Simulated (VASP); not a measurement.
Calculation: PBE GGA, VASP's PBE PAW potentials (set 64) (plane waves; VASP).

A VASP calculation is set up with these files.

File KPOINTS:
```
k-points along high-symmetry lines
15
Line-mode
Reciprocal
  0.000000   0.000000   0.000000 ! GAMMA
  0.500000   0.000000   0.500000 ! X

  0.500000   0.000000   0.500000 ! X
  0.625000   0.250000   0.625000 ! U

  0.375000   0.375000   0.750000 ! K
  0.000000   0.000000   0.000000 ! GAMMA

  0.000000   0.000000   0.000000 ! GAMMA
  0.500000   0.500000   0.500000 ! L

  0.500000   0.500000   0.500000 ! L
  0.500000   0.250000   0.750000 ! W

  0.500000   0.250000   0.750000 ! W
  0.500000   0.000000   0.500000 ! X
```

File POSCAR:
```
Ag
1
    0.0000000000     2.0705759244     2.0705759244
    2.0705759244    -0.0000000000     2.0705759244
    2.0705759244     2.0705759244     0.0000000000
Ag
1
Direct
  0.0000000000   0.0000000000   0.0000000000
```

INCAR:
```
LWAVE = F
SIGMA = 0.05
EDIFF = 1E-7   # SCF stop (eV)
ALGO = Normal
PREC = Accurate
SYSTEM = Ag
NELM = 100   # most electronic steps
ISMEAR = 0   # Gaussian
LASPH = T
ICHARG = 11   # fixed density
GGA = PE   # PBE
LORBIT = 11   # lm-projected
LMAXMIX = 4   # l cut-off of mixed one-centre charges
LREAL = F
ENCUT = 400   # plane-wave cut-off (eV)
LCHARG = F
```

POTCAR, in this order: Ag (PBE.64 set). Program: vasp_std. Read from the step before: CHGCAR.

The resulting files:

### OUTCAR
```
 ion  position               nearest neighbor table
   1  0.000  0.000  0.000-
  LATTYP: Found a face centered cubic cell.
 ALAT       =     4.1411518488
 Subroutine PRICEL returns:
 Original cell was already a primitive cell.
 Subroutine GETGRP returns: Found 48 space group operations
The static configuration has the point symmetry O_h .
The dynamic configuration has the point symmetry O_h .
 Subroutine INISYM returns: Found 48 space group operations
   k-points           NKPTS =     90   k-points in BZ     NKDIM =     90   number of bands    NBANDS=      9
   number of dos      NEDOS =    301   number of ions     NIONS =      1
   total plane-waves  NPLWV =   8000
   dimension x,y,z NGX =    20 NGY =   20 NGZ =   20
   dimension x,y,z NGXF=    40 NGYF=   40 NGZF=   40
   ions per type =               1
   PREC   = accura    normal or accurate (medium, high low for compatibility)
   ISTART =      0    job   : 0-new  1-cont  2-samecut
   ICHARG =     11    charge: 1-file 2-atom 10-const
   ISPIN  =      1    spin polarized calculation?
   LNONCOLLINEAR =      F non collinear calculations
   LSORBIT =      F    spin-orbit coupling
   INIWAV =      1    electr: 0-lowe 1-rand  2-diag
   ENCUT  =  400.0 eV  29.40 Ry    5.42 a.u.   4.78  4.78  4.78*2*pi/ulx,y,z
   NELM   =    100;   NELMIN=  2; NELMDL= -5     # of ELM steps
   EDIFF  = 0.1E-06   stopping-criterion for ELM
   LREAL  =      F    real-space projection
   NLSPLINE    = F    spline interpolate recip. space projectors
   LMAXMIX     =    4 max onsite mixed and CHGCAR
   VOSKOWN=      0    Vosko Wilk Nusair interpolation
   EDIFFG = 0.1E-05   stopping-criterion for IOM
   NSW    =      0    number of steps for IOM
   NBLOCK =      1;   KBLOCK =      1    inner block; outer block
   IBRION =     -1    ionic relax: 0-MD 1-quasi-New 2-CG
   NFREE  =      0    steps in history (QN), initial steepest desc. (CG)
   ISIF   =      2    stress and relaxation
   ISYM   =      2    0-nonsym 1-usesym 2-fastsym
   TEIN   =    0.0    initial temperature
   TEBEG  =    0.0;   TEEND  =   0.0 temperature during run
   SMASS  =  -3.00    Nose mass-parameter (am)
   PSTRESS=    0.0 pullay stress
   NELECT =      11.0000    total number of electrons
   EFERMI =   0.00;   METHOD = LEGACY
   ISMEAR =     0;   SIGMA  =   0.05  broadening in eV -4-tet -1-fermi 0-gaus
   IALGO  =     38    algorithm
   LDIAG  =      T    sub-space diagonalisation (order eigenvalues)
   IMIX   =      4    mixing-type and parameters
     AMIX     =   0.40;   BMIX     =  1.00
     AMIX_MAG =   1.60;   BMIX_MAG =  1.00
     AMIN     =   0.10
   GGA     = PE    functional components
   VOSKOWN =     0    Vosko Wilk Nusair interpolation
   LHFCALC =     F    Hartree Fock is set to
   LHFONE  =     F    Hartree Fock one center treatment
   AEXX    =    0.0000 exact exchange contribution
   IVDW    =     0    specifies the selected vdW correction
   LEPSILON=     F    determine dielectric tensor
   LRPA    =     F    only Hartree local field effects (RPA)
  energy-cutoff  :      400.00
  volume of cell :       17.75
      direct lattice vectors                 reciprocal lattice vectors
     0.000000000  2.070575924  2.070575924    -0.241478708  0.241478708  0.241478708
     2.070575924  0.000000000  2.070575924     0.241478708 -0.241478708  0.241478708
     2.070575924  2.070575924  0.000000000     0.241478708  0.241478708 -0.241478708
 k-point     1 :   0.0000 0.0000 0.0000  plane waves:     331
 k-point     2 :   0.0357 0.0000 0.0357  plane waves:     331
 k-point     3 :   0.0714 0.0000 0.0714  plane waves:     327
 k-point     4 :   0.1071 0.0000 0.1071  plane waves:     327
 k-point     5 :   0.1429 0.0000 0.1429  plane waves:     323
 k-point     6 :   0.1786 0.0000 0.1786  plane waves:     327
 k-point     7 :   0.2143 0.0000 0.2143  plane waves:     315
 k-point     8 :   0.2500 0.0000 0.2500  plane waves:     311
 k-point     9 :   0.2857 0.0000 0.2857  plane waves:     315
 k-point    10 :   0.3214 0.0000 0.3214  plane waves:     323
 k-point    11 :   0.3571 0.0000 0.3571  plane waves:     323
...
```

File OSZICAR:
```
       N       E                     dE             d eps       ncg     rms          rms(c)
DAV:   1     0.355417754937E+02    0.35542E+02   -0.49352E+03  1788   0.867E+02
DAV:   2    -0.296495539631E+01   -0.38507E+02   -0.36459E+02  1662   0.180E+02
DAV:   3    -0.323452090060E+01   -0.26957E+00   -0.26949E+00  1911   0.180E+01
DAV:   4    -0.323509673096E+01   -0.57583E-03   -0.57582E-03  1874   0.777E-01
DAV:   5    -0.323510099412E+01   -0.42632E-05   -0.42632E-05  1865   0.577E-02
DAV:   6    -0.323510104171E+01   -0.47581E-07   -0.47545E-07  1863   0.540E-03
   1 F= -.32351010E+01 E0= -.32347632E+01  d E =-.675595E-03
```

File OUTCAR:
```
 val. band max:        9.0979011144   @ k =   0.5000   0.4107   0.5893

 cond. band min:       9.1249694015   @ k =   0.2946   0.2946   0.5893



 k-point     1 :       0.0000    0.0000    0.0000
  band No.  band energies     occupation
      1       0.4052      2.00000
      2       3.2160      2.00000
      3       3.2160      2.00000
      4       3.2160      2.00000
      5       4.1778      2.00000
      6       4.1778      2.00000
      7      23.8125      0.00000
      8      27.1507      0.00000
      9      27.1507      0.00000

 k-point     2 :       0.0357    0.0000    0.0357
  band No.  band energies     occupation
      1       0.4570      2.00000
      2       3.1963      2.00000
      3       3.2342      2.00000
      4       3.2342      2.00000
      5       4.1581      2.00000
      6       4.1862      2.00000
      7      23.8253      0.00000
      8      26.9233      0.00000
      9      27.0077      0.00000

 k-point     3 :       0.0714    0.0000    0.0714
  band No.  band energies     occupation
      1       0.6106      2.00000
      2       3.1387      2.00000
      3       3.2886      2.00000
      4       3.2886      2.00000
      5       4.1021      2.00000
      6       4.2112      2.00000
      7      23.8626      0.00000
      8      26.3945      0.00000
      9      26.5829      0.00000

 k-point     4 :       0.1071    0.0000    0.1071
  band No.  band energies     occupation
      1       0.8595      2.00000
      2       3.0471      2.00000
      3       3.3779      2.00000
      4       3.3779      2.00000
      5       4.0186      2.00000
      6       4.2517      2.00000
      7      23.9204      0.00000
      8      25.7812      0.00000
      9      25.9087      0.00000

 k-point     5 :       0.1429    0.0000    0.1429
  band No.  band energies     occupation
      1       1.1884      2.00000
      2       2.9276      2.00000
      3       3.5004      2.00000
      4       3.5004      2.00000
...
```

The density is held fixed in this step, so its total energy and stress have no physical meaning. Silver is a metal: the "val. band max" and "cond. band min" are only the highest filled and lowest empty levels among the points on this path, not the edges of a gap. The occupations also come from these points alone, so the Fermi level must be taken from a run on a full k-mesh.

The compound is Ag in the fcc structure. It was relaxed first.
